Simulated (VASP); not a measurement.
Computed with PBE GGA, VASP's PBE PAW potentials (set 64) (plane waves; VASP).

A VASP calculation is set up with these files.

### INCAR
```
ALGO = Fast
EDIFF = 1E-5
EDIFFG = -0.03
ENCUT = 400
GGA = PE
IBRION = 2
ISIF = 2
ISMEAR = 0
ISPIN = 2
ISYM = 0
LASPH = .True.
LCHARG = .False.
LMAXMIX = 4
LORBIT = 10
LREAL = Auto
LWAVE = .False.
MAGMOM = 73*0.0137
NELECT = 661.0
NELM = 100
NELMIN = 4
NSW = 60
NUPDOWN = 1
PREC = Normal
SIGMA = 0.05
SYSTEM = Zn37O36
```

**POSCAR**
```
Zn37O36
1
    4.9323206900    -8.5430313936     0.0000000000
    4.9323206900     8.5430313936     0.0000000000
    0.0000000000     0.0000000000    10.5847753959
Zn O
37 36
Direct
  0.2222220000   0.1111110000   0.2500000000
  0.1111110000   0.2222220000   0.0000000000
  0.2251520000   0.1150880000   0.7480440000
  0.1076480000   0.2211940000   0.4992570000
  0.2222220000   0.4444440000   0.2500000000
  0.1111110000   0.5555560000   0.0000000000
  0.2260270000   0.4436010000   0.7485920000
  0.1111110000   0.5555560000   0.5000000000
  0.2222220000   0.7777780000   0.2500000000
  0.1111110000   0.8888890000   0.0000000000
  0.2222220000   0.7777780000   0.7500000000
  0.1111110000   0.8888890000   0.5000000000
  0.5555560000   0.1111110000   0.2500000000
  0.4444440000   0.2222220000   0.0000000000
  0.5555560000   0.1111110000   0.7500000000
  0.4461120000   0.2185980000   0.4976930000
  0.5555560000   0.4444440000   0.2500000000
  0.4444440000   0.5555560000   0.0000000000
  0.5499300000   0.4401110000   0.7534730000
  0.4398020000   0.5552580000   0.4992950000
  0.5555560000   0.7777780000   0.2500000000
  0.4444440000   0.8888890000   0.0000000000
  0.5555560000   0.7777780000   0.7500000000
  0.4444440000   0.8888890000   0.5000000000
  0.8888890000   0.1111110000   0.2500000000
  0.7777780000   0.2222220000   0.0000000000
  0.8888890000   0.1111110000   0.7500000000
  0.7777780000   0.2222220000   0.5000000000
  0.8888890000   0.4444440000   0.2500000000
  0.7777780000   0.5555560000   0.0000000000
  0.8888890000   0.4444440000   0.7500000000
  0.7777780000   0.5555560000   0.5000000000
  0.8888890000   0.7777780000   0.2500000000
  0.7777780000   0.8888890000   0.0000000000
  0.8888890000   0.7777780000   0.7500000000
  0.7777780000   0.8888890000   0.5000000000
  0.3350620000   0.3360030000   0.5994460000
  0.2201960000   0.1095710000   0.4385070000
  0.1111110000   0.2222220000   0.1910000000
  0.2222220000   0.1111110000   0.9410000000
  0.1104540000   0.2162290000   0.6890080000
  0.2230370000   0.4445880000   0.4365480000
  0.1111110000   0.5555560000   0.1910000000
  0.2222220000   0.4444440000   0.9410000000
  0.1111110000   0.5555560000   0.6910000000
  0.2222220000   0.7777780000   0.4410000000
  0.1111110000   0.8888890000   0.1910000000
  0.2222220000   0.7777780000   0.9410000000
  0.1111110000   0.8888890000   0.6910000000
  0.5555560000   0.1111110000   0.4410000000
  0.4444440000   0.2222220000   0.1910000000
  0.5555560000   0.1111110000   0.9410000000
  0.4437570000   0.2168020000   0.6917010000
  0.5520270000   0.4441260000   0.4382520000
  0.4444440000   0.5555560000   0.1910000000
  0.5555560000   0.4444440000   0.9410000000
  0.4470010000   0.5578400000   0.6929260000
  0.5555560000   0.7777780000   0.4410000000
  0.4444440000   0.8888890000   0.1910000000
  0.5555560000   0.7777780000   0.9410000000
  0.4444440000   0.8888890000   0.6910000000
  0.8888890000   0.1111110000   0.4410000000
  0.7777780000   0.2222220000   0.1910000000
  0.8888890000   0.1111110000   0.9410000000
  0.7777780000   0.2222220000   0.6910000000
  0.8888890000   0.4444440000   0.4410000000
  0.7777780000   0.5555560000   0.1910000000
  0.8888890000   0.4444440000   0.9410000000
  0.7777780000   0.5555560000   0.6910000000
  0.8888890000   0.7777780000   0.4410000000
  0.7777780000   0.8888890000   0.1910000000
  0.8888890000   0.7777780000   0.9410000000
  0.7777780000   0.8888890000   0.6910000000
```

**KPOINTS**
```
Regular mesh
0
G
1 1 1
```

POTCAR, in this order: Zn O (PBE.64 set). Program: vasp_gam.

Output of the run:

### OSZICAR
```
...
RMM:   5    -0.316406014638E+03    0.68282E-04   -0.51766E-04  1590   0.523E-02    0.449E-02
RMM:   6    -0.316406028703E+03   -0.14066E-04   -0.15684E-04  1537   0.234E-02    0.246E-02
RMM:   7    -0.316406023475E+03    0.52285E-05   -0.35202E-05  1069   0.122E-02
   8 F= -.31640602E+03 E0= -.31640602E+03  d E =-.246374E-01  mag=     1.0000
       N       E                     dE             d eps       ncg     rms          rms(c)
DAV:   1    -0.316395235437E+03    0.10793E-01   -0.19209E+01  1648   0.817E+00    0.595E-01
RMM:   2    -0.316417423323E+03   -0.22188E-01   -0.24123E-01  1589   0.105E+00    0.412E-01
RMM:   3    -0.316418902676E+03   -0.14794E-02   -0.30387E-02  1590   0.374E-01    0.223E-01
RMM:   4    -0.316418764186E+03    0.13849E-03   -0.34270E-03  1592   0.144E-01    0.155E-01
RMM:   5    -0.316418642676E+03    0.12151E-03   -0.90328E-04  1590   0.696E-02    0.593E-02
RMM:   6    -0.316418666609E+03   -0.23933E-04   -0.27591E-04  1590   0.308E-02    0.324E-02
RMM:   7    -0.316418657261E+03    0.93475E-05   -0.60726E-05  1174   0.161E-02
   9 F= -.31641866E+03 E0= -.31641866E+03  d E =-.372712E-01  mag=     1.0000
       N       E                     dE             d eps       ncg     rms          rms(c)
DAV:   1    -0.316415668552E+03    0.29981E-02   -0.14460E+01  1632   0.704E+00    0.556E-01
RMM:   2    -0.316433826235E+03   -0.18158E-01   -0.19322E-01  1590   0.910E-01    0.374E-01
RMM:   3    -0.316435085503E+03   -0.12593E-02   -0.23942E-02  1590   0.322E-01    0.196E-01
RMM:   4    -0.316435013662E+03    0.71842E-04   -0.25159E-03  1592   0.118E-01    0.128E-01
RMM:   5    -0.316434957269E+03    0.56393E-04   -0.62127E-04  1588   0.581E-02    0.475E-02
RMM:   6    -0.316434976913E+03   -0.19644E-04   -0.17391E-04  1537   0.253E-02    0.250E-02
RMM:   7    -0.316434971864E+03    0.50490E-05   -0.38024E-05  1091   0.127E-02
  10 F= -.31643497E+03 E0= -.31643497E+03  d E =-.163146E-01  mag=     1.0000
       N       E                     dE             d eps       ncg     rms          rms(c)
DAV:   1    -0.316433701104E+03    0.12758E-02   -0.20770E+00  1672   0.267E+00    0.208E-01
RMM:   2    -0.316436326276E+03   -0.26252E-02   -0.27869E-02  1591   0.344E-01    0.141E-01
RMM:   3    -0.316436510917E+03   -0.18464E-03   -0.34625E-03  1590   0.122E-01    0.747E-02
RMM:   4    -0.316436498643E+03    0.12274E-04   -0.35352E-04  1592   0.428E-02    0.498E-02
RMM:   5    -0.316436490856E+03    0.77869E-05   -0.87334E-05  1435   0.211E-02
  11 F= -.31643649E+03 E0= -.31643649E+03  d E =-.178336E-01  mag=     1.0000
       N       E                     dE             d eps       ncg     rms          rms(c)
DAV:   1    -0.316417833627E+03    0.18665E-01   -0.14883E+01  1616   0.721E+00    0.629E-01
RMM:   2    -0.316446227505E+03   -0.28394E-01   -0.30507E-01  1589   0.107E+00    0.336E-01
RMM:   3    -0.316448073510E+03   -0.18460E-02   -0.37507E-02  1590   0.398E-01    0.184E-01
RMM:   4    -0.316448006958E+03    0.66552E-04   -0.38334E-03  1604   0.138E-01    0.144E-01
RMM:   5    -0.316447857629E+03    0.14933E-03   -0.97400E-04  1590   0.678E-02    0.438E-02
RMM:   6    -0.316447884043E+03   -0.26414E-04   -0.25981E-04  1544   0.307E-02    0.337E-02
RMM:   7    -0.316447877007E+03    0.70352E-05   -0.60846E-05  1198   0.150E-02
  12 F= -.31644788E+03 E0= -.31644788E+03  d E =-.113862E-01  mag=     1.0000
       N       E                     dE             d eps       ncg     rms          rms(c)
DAV:   1    -0.316441362579E+03    0.65215E-02   -0.38298E+00  1672   0.366E+00    0.312E-01
RMM:   2    -0.316448734291E+03   -0.73717E-02   -0.79004E-02  1590   0.545E-01    0.172E-01
RMM:   3    -0.316449202763E+03   -0.46847E-03   -0.96808E-03  1590   0.202E-01    0.970E-02
RMM:   4    -0.316449176489E+03    0.26275E-04   -0.97634E-04  1595   0.688E-02    0.756E-02
RMM:   5    -0.316449136519E+03    0.39969E-04   -0.26067E-04  1541   0.345E-02    0.233E-02
RMM:   6    -0.316449143630E+03   -0.71101E-05   -0.67767E-05  1299   0.157E-02
  13 F= -.31644914E+03 E0= -.31644914E+03  d E =-.126528E-01  mag=     1.0000
       N       E                     dE             d eps       ncg     rms          rms(c)
DAV:   1    -0.316423665764E+03    0.25471E-01   -0.16984E+01  1614   0.772E+00    0.665E-01
RMM:   2    -0.316455746962E+03   -0.32081E-01   -0.34358E-01  1588   0.115E+00    0.360E-01
RMM:   3    -0.316457718892E+03   -0.19719E-02   -0.41376E-02  1590   0.429E-01    0.205E-01
RMM:   4    -0.316457584075E+03    0.13482E-03   -0.42271E-03  1598   0.149E-01    0.145E-01
RMM:   5    -0.316457414864E+03    0.16921E-03   -0.11049E-03  1590   0.760E-02    0.505E-02
RMM:   6    -0.316457447275E+03   -0.32410E-04   -0.31576E-04  1553   0.342E-02    0.346E-02
RMM:   7    -0.316457436774E+03    0.10500E-04   -0.71784E-05  1253   0.167E-02    0.127E-02
RMM:   8    -0.316457439898E+03   -0.31235E-05   -0.21649E-05  1011   0.775E-03
  14 F= -.31645744E+03 E0= -.31645744E+03  d E =-.829627E-02  mag=     1.0000
       N       E                     dE             d eps       ncg     rms          rms(c)
DAV:   1    -0.316457016030E+03    0.42074E-03   -0.29072E-01  1760   0.101E+00    0.827E-02
RMM:   2    -0.316457551936E+03   -0.53591E-03   -0.57227E-03  1588   0.149E-01    0.475E-02
RMM:   3    -0.316457583333E+03   -0.31397E-04   -0.68220E-04  1570   0.549E-02    0.274E-02
RMM:   4    -0.316457580221E+03    0.31112E-05   -0.70688E-05  1407   0.185E-02
  15 F= -.31645758E+03 E0= -.31645758E+03  d E =-.843659E-02  mag=     1.0000
       N       E                     dE             d eps       ncg     rms          rms(c)
DAV:   1    -0.316451898298E+03    0.56850E-02   -0.44867E+00  1640   0.401E+00    0.349E-01
RMM:   2    -0.316460315003E+03   -0.84167E-02   -0.90788E-02  1588   0.609E-01    0.203E-01
RMM:   3    -0.316460863307E+03   -0.54830E-03   -0.11259E-02  1590   0.223E-01    0.111E-01
RMM:   4    -0.316460824404E+03    0.38903E-04   -0.11871E-03  1603   0.774E-02    0.782E-02
RMM:   5    -0.316460780609E+03    0.43795E-04   -0.30120E-04  1583   0.391E-02    0.289E-02
RMM:   6    -0.316460789367E+03   -0.87587E-05   -0.88105E-05  1441   0.178E-02
  16 F= -.31646079E+03 E0= -.31646079E+03  d E =-.320915E-02  mag=     1.0000
       N       E                     dE             d eps       ncg     rms          rms(c)
DAV:   1    -0.316460479525E+03    0.30108E-03   -0.14797E-01  1736   0.730E-01    0.657E-02
RMM:   2    -0.316460779008E+03   -0.29948E-03   -0.32124E-03  1588   0.114E-01    0.395E-02
RMM:   3    -0.316460798701E+03   -0.19693E-04   -0.39511E-04  1555   0.418E-02    0.224E-02
RMM:   4    -0.316460797498E+03    0.12034E-05   -0.44331E-05  1219   0.149E-02
  17 F= -.31646080E+03 E0= -.31646080E+03  d E =-.321728E-02  mag=     1.0000
       N       E                     dE             d eps       ncg     rms          rms(c)
DAV:   1    -0.316456950034E+03    0.38487E-02   -0.32020E+00  1648   0.339E+00    0.266E-01
RMM:   2    -0.316462080162E+03   -0.51301E-02   -0.55080E-02  1588   0.474E-01    0.150E-01
RMM:   3    -0.316462397336E+03   -0.31717E-03   -0.66950E-03  1590   0.174E-01    0.852E-02
RMM:   4    -0.316462378604E+03    0.18731E-04   -0.71764E-04  1605   0.605E-02    0.584E-02
RMM:   5    -0.316462355649E+03    0.22956E-04   -0.17541E-04  1552   0.299E-02    0.213E-02
RMM:   6    -0.316462360976E+03   -0.53270E-05   -0.48985E-05  1238   0.135E-02
  18 F= -.31646236E+03 E0= -.31646236E+03  d E =-.156348E-02  mag=     1.0000
       N       E                     dE             d eps       ncg     rms          rms(c)
DAV:   1    -0.316462268950E+03    0.86699E-04   -0.46268E-02  1776   0.409E-01    0.339E-02
RMM:   2    -0.316462351549E+03   -0.82599E-04   -0.87910E-04  1588   0.593E-02    0.198E-02
RMM:   3    -0.316462356845E+03   -0.52963E-05   -0.10611E-04  1422   0.219E-02    0.119E-02
RMM:   4    -0.316462356630E+03    0.21482E-06   -0.12713E-05   933   0.837E-03
  19 F= -.31646236E+03 E0= -.31646236E+03  d E =-.155913E-02  mag=     1.0000
```

File OUTCAR:
```
------------------------ aborting loop because EDIFF is reached ----------------------------------------
  FORCE on cell =-STRESS in cart. coord.  units (eV):
  Direction    XX          YY          ZZ          XY          YZ          ZX
  --------------------------------------------------------------------------------------
  Total        3.8731344      4.3542909      4.1802758      0.0208987     -0.0181288     -0.0114424
  in kB        6.9566188      7.8208341      7.5082818      0.0375366     -0.0325614     -0.0205519
  external PRESSURE =       7.4285782 kB  Pullay stress =       0.0000000 kB
  volume of cell :      892.02
      direct lattice vectors                 reciprocal lattice vectors
     4.932320690 -8.543031394  0.000000000     0.101372160 -0.058527234  0.000000000
     4.932320690  8.543031394  0.000000000     0.101372160  0.058527234  0.000000000
     0.000000000  0.000000000 10.584775396     0.000000000  0.000000000  0.094475316
  FREE ENERGIE OF THE ION-ELECTRON SYSTEM (eV)
  ---------------------------------------------------
  free  energy   TOTEN  =      -316.4623566305 eV

  energy  without entropy=     -316.4623566305  energy(sigma->0) =     -316.46235663

 total charge

# of ion       s       p       d       tot
------------------------------------------
    1        0.458   0.468   9.895  10.822
    2        0.457   0.460   9.894  10.811
    3        0.472   0.458   9.883  10.814
    4        0.477   0.447   9.870  10.794
    5        0.458   0.468   9.895  10.821
    6        0.461   0.462   9.892  10.815
    7        0.472   0.459   9.884  10.815
    8        0.458   0.468   9.896  10.821
    9        0.459   0.461   9.893  10.813
   10        0.461   0.462   9.892  10.816
   11        0.458   0.464   9.894  10.816
   12        0.458   0.468   9.896  10.821
   13        0.460   0.463   9.894  10.817
   14        0.457   0.460   9.893  10.810
   15        0.455   0.454   9.891  10.800
   16        0.478   0.446   9.870  10.793
   17        0.458   0.468   9.895  10.821
   18        0.457   0.460   9.894  10.811
   19        0.472   0.458   9.883  10.814
   20        0.477   0.447   9.870  10.795
   21        0.460   0.462   9.894  10.816
   22        0.459   0.457   9.891  10.807
   23        0.456   0.454   9.891  10.801
   24        0.456   0.464   9.895  10.815
   25        0.460   0.463   9.894  10.817
   26        0.459   0.457   9.891  10.807
   27        0.456   0.454   9.891  10.801
   28        0.456   0.464   9.895  10.816
   29        0.459   0.461   9.893  10.813
   30        0.461   0.462   9.892  10.815
   31        0.458   0.464   9.894  10.817
   32        0.458   0.468   9.896  10.821
   33        0.459   0.461   9.893  10.813
   34        0.459   0.457   9.891  10.806
   35        0.458   0.465   9.894  10.817
   36        0.456   0.464   9.895  10.815
   37        0.622   0.457   9.850  10.929
   38        1.590   3.440   0.000   5.030
   39        1.581   3.461   0.000   5.042
   40        1.582   3.461   0.000   5.043
   41        1.597   3.409   0.000   5.006
   42        1.590   3.440   0.000   5.030
   43        1.581   3.464   0.000   5.045
   44        1.582   3.462   0.000   5.044
   45        1.580   3.467   0.000   5.047
   46        1.580   3.462   0.000   5.042
   47        1.581   3.464   0.000   5.045
   48        1.583   3.455   0.000   5.038
   49        1.580   3.467   0.000   5.047
   50        1.580   3.469   0.000   5.049
   51        1.581   3.460   0.000   5.041
   52        1.582   3.457   0.000   5.038
   53        1.597   3.409   0.000   5.006
   54        1.590   3.440   0.000   5.030
   55        1.581   3.461   0.000   5.041
   56        1.582   3.461   0.000   5.043
   57        1.597   3.409   0.000   5.006
   58        1.580   3.469   0.000   5.049
   59        1.582   3.460   0.000   5.041
   60        1.582   3.456   0.000   5.038
   61        1.581   3.457   0.000   5.038
   62        1.580   3.469   0.000   5.049
   63        1.582   3.460   0.000   5.041
   64        1.582   3.457   0.000   5.038
   65        1.581   3.458   0.000   5.038
   66        1.580   3.462   0.000   5.042
   67        1.581   3.464   0.000   5.045
   68        1.583   3.455   0.000   5.037
   69        1.580   3.467   0.000   5.047
   70        1.580   3.463   0.000   5.042
   71        1.582   3.460   0.000   5.041
   72        1.583   3.455   0.000   5.038
   73        1.581   3.457   0.000   5.038
--------------------------------------------------
tot         74.203 141.424 365.915 581.541

 magnetization (x)

# of ion       s       p       d       tot
------------------------------------------
    1       -0.000   0.002   0.001   0.003
    2        0.003   0.000   0.000   0.004
    3       -0.001   0.001  -0.000  -0.000
    4        0.006   0.005   0.004   0.015
    5       -0.000   0.002   0.001   0.003
    6        0.004   0.000  -0.000   0.005
    7       -0.001   0.001  -0.000  -0.000
    8       -0.000   0.002   0.000   0.002
...
```
(Selected blocks of OUTCAR.)

### CONTCAR
```
Zn37O36
   1.00000000000000
     4.9323206900000001   -8.5430313935999997    0.0000000000000000
     4.9323206900000001    8.5430313935999997    0.0000000000000000
     0.0000000000000000    0.0000000000000000   10.5847753958999995
  Zn              O
    37    36
Direct
     0.2208922497570100    0.1086429347525386    0.2447503205388010
     0.1087101074935086    0.2208112520814775    0.0030237196822514
     0.2126280239135040    0.0915908620479923    0.7651572662926110
     0.1020544986199150    0.2176605561054627    0.4833028543067626
     0.2208557759114322    0.4453800220534433    0.2447368474998719
     0.1085218941168182    0.5579145122285893    0.0038560483949497
     0.2125489873392542    0.4536988642980595    0.7650606260448989
     0.1098315032891551    0.5565823108417671    0.4988731954194365
     0.2231228333425574    0.7781861621425380    0.2514465683749487
     0.1084063438120129    0.8833662606835097    0.0039564802315663
     0.2228497689262211    0.7778370571277604    0.7503713263605393
     0.1098434333818009    0.8864914771245420    0.4989335530603359
     0.5572264767810313    0.1092719655509404    0.2459377670216198
     0.4456631558956429    0.2207308278987791    0.0032805167113956
     0.5574734575615634    0.1089951560739032    0.7517374064290618
     0.4486578426531402    0.2174941164573639    0.4824835152253914
     0.5574737332436702    0.4453957563385230    0.2447862825462538
     0.4455066619792116    0.5578244411435050    0.0031794658086188
     0.5748709780723489    0.4538886154562052    0.7652369144529233
     0.4486664933068134    0.5644402110741852    0.4831935546688784
     0.5570427992907003    0.7808424399599789    0.2461075271445092
     0.4436561923457739    0.8883015811102744    0.9990226231451154
     0.5573558080688963    0.7813308121875192    0.7515573931044861
     0.4436453063495976    0.8883931344783466    0.5004857727657992
     0.8857883481795815    0.1094973007327467    0.2460622526187907
     0.7782641238622913    0.2228692605668550    0.9990217094265528
     0.8849603337983794    0.1089782660734443    0.7516659821171432
     0.7779748645379803    0.2226164487284983    0.5005530414076323
     0.8881989556771783    0.4433987242708706    0.2515339938856808
     0.7827778117868802    0.5579081961410907    0.0040733199640019
     0.8884179389757882    0.4434344061412954    0.7503496071100499
     0.7797707402613780    0.5565018186733056    0.4989205963793162
     0.8881808962484435    0.7781589494817478    0.2516490023207331
     0.7781035021537560    0.8883869165829915    0.9991639156896542
     0.8884452264138712    0.7779378992959487    0.7505062833117837
     0.7780726701821902    0.8884406704053748    0.5006018811689414
     0.3335721245427358    0.3328672561430984    0.6186090052095201
     0.2186120691201067    0.1042885645629496    0.4341346193398504
     0.1098615866577556    0.2214792901837451    0.1917908037826063
     0.2213601374383095    0.1091346084410992    0.9486709038867336
     0.1120488641946902    0.2224704880201728    0.6967319410669031
     0.2187788871612606    0.4475701840177166    0.4341373074655461
     0.1096000186586306    0.5567852541288899    0.1912510421043948
     0.2213467040522236    0.4450426432321263    0.9484500701807825
     0.1091730785392357    0.5571158036432872    0.6880284039682529
     0.2230181583229774    0.7780927677113029    0.4405640164353169
     0.1095296762743536    0.8859813366194578    0.1913075797503872
     0.2219345346071773    0.7774235589850703    0.9383083955492686
     0.1090180004682557    0.8847553667160263    0.6880651434469865
     0.5581034288170968    0.1083385339608033    0.4365939672131346
     0.4449224881641165    0.2213476647857978    0.1920878881550530
     0.5555076522701157    0.1110226475677430    0.9397288357276864
     0.4439574261471313    0.2225327365416522    0.6969023395986716
     0.5617465200740330    0.4475536439786808    0.4342656631193049
     0.4448137352007851    0.5566365181921882    0.1918763480648903
     0.5570313423715902    0.4450130524479406    0.9487286265248287
     0.4439317631355672    0.5543494393468678    0.6966393128680085
     0.5580370866903250    0.7826664255902946    0.4368070779050973
     0.4432927962052980    0.8882412210439592    0.1879185697265300
     0.5554080199327308    0.7773782960368508    0.9395588338216623
     0.4443425310802125    0.8886587536523523    0.6889998448089485
     0.8836983886565748    0.1083749067905150    0.4367324350942045
     0.7783185852996422    0.2231677897563653    0.1880056522280032
     0.8891415725209790    0.1110800411338111    0.9395940053990910
     0.7777441757302964    0.2220260045789705    0.6890159692509121
     0.8881753619650596    0.4432334619252785    0.4406828356237662
     0.7801743834230326    0.5567791129857750    0.1914260975114574
     0.8889734308822450    0.4446174407980015    0.9382650605850925
     0.7815434940540181    0.5573321482605096    0.6880168182498211
     0.8882383729241674    0.7779608037294113    0.4406828767304279
     0.7781822904801535    0.8884035274143323    0.1880561577565365
     0.8889038120285028    0.7774190221690921    0.9384318020161858
     0.7777047643793118    0.8886704985964877    0.6890966192029074
```

At this cut-off the stress carries a Pulay error, which pulls relaxed volumes low. The cell is charged, with a uniform compensating background. The supercell is sampled at Γ alone, which is coarse: total energies, pressure and levels can be off, energies of defects by several tenths of an eV.

The cell is a supercell with a defect, built from ZnO (wurtzite): Zn_i (zinc interstitial), charge -1. The zinc interstitial is a donor, so this charge state is a hypothetical one: in this small cell the spin of the extra, unpaired electron is largest on the interstitial (0.16 μB) and six neighbouring oxygens (about 0.05 μB each), with the rest spread thinly over the other atoms and between them.
